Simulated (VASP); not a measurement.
Input:

```
CELL_PARAMETERS angstrom
      0.00000     2.85219     2.85219
      2.90923     0.00000     2.85219
      2.90923     2.85219     0.00000
ATOMIC_POSITIONS crystal
  Li 0.25000 0.25000 0.25000
  Li 0.75000 0.75000 0.75000
  S  0.00000 0.00000 0.00000
```

The numbers are results of PBE GGA, VASP's PBE PAW potentials (set 64) (plane waves; VASP), not measurements. Run with 600 eV cut-off, 8×8×8 Γ-centred mesh, Gaussian smearing of 0.050 eV, potentials Li_sv S.

Q: Give the stress tensor in GPa (positive for a compressed cell).

A: 
```
-1.73   0.00   0.00
 0.00  -0.44   0.00
 0.00   0.00  -0.44
```
The pressure is its mean diagonal, -0.87 GPa.

The compound is Li2S in the antifluorite structure. This cell was strained or had an atom moved on purpose.
